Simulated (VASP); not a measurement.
VASP runs on a distorted cell of C (graphite) share one base input (PBE GGA, plane waves, VASP's PBE PAW potentials (set 64)) and change the settings named in each case.

**INCAR**
```
SYSTEM=C
PREC=Accurate; ENCUT=520; LREAL=.FALSE.
LASPH=.TRUE.
EDIFF=1E-6; NELM=100; ALGO=Normal
ISMEAR=1; SIGMA=0.1
GGA=PE
ISIF=2
LWAVE=.FALSE.; LCHARG=.FALSE.
```

### POSCAR
```
C
1
    1.2476390000    -2.0829290000     0.0000000000
    1.2476390000     2.0829290000     0.0000000000
    0.0000000000     0.0000000000     6.7160230000
C
4
Direct
  0.0000000000   0.0000000000   0.2500000000
  0.0000000000   0.0000000000   0.7500000000
  0.3333330000   0.6666670000   0.2500000000
  0.6982810000   0.3649470000   0.7500000000
```

**KPOINTS**
```
kpoints
0
Gamma
 13 13 4
0 0 0
```

POTCAR, in this order: C (PBE.64 set). Program: vasp_std.

| change | pressure (GPa) | largest force (eV/Å) | electronic steps |
|---|---|---|---|
| base run | 8.87 | 4.263 | 12 |
| EDIFF = 1E-2 | 9.79 | 4.244 | 8 |
| EDIFF = 1E-3 | 9.13 | 4.257 | 9 |
| EDIFF = 1E-4 | 8.87 | 4.264 | 11 |
| EDIFF = 1E-5 | 8.87 | 4.264 | 11 |
| EDIFF = 1E-8 | 8.87 | 4.263 | 16 |

Left out are runs that ran out of time, are held back, or changed the cell or the kind of run, fixed moments of cells without a moment, rows past the twelfth, gaps on odd meshes, pressures of charged cells and columns that move by less than the noise.

The structure is graphite with its fourth atom pushed off its site within the layer and the cell strained in the plane, which breaks the hexagonal symmetry. The large forces come from this distortion and don't describe graphite at rest.
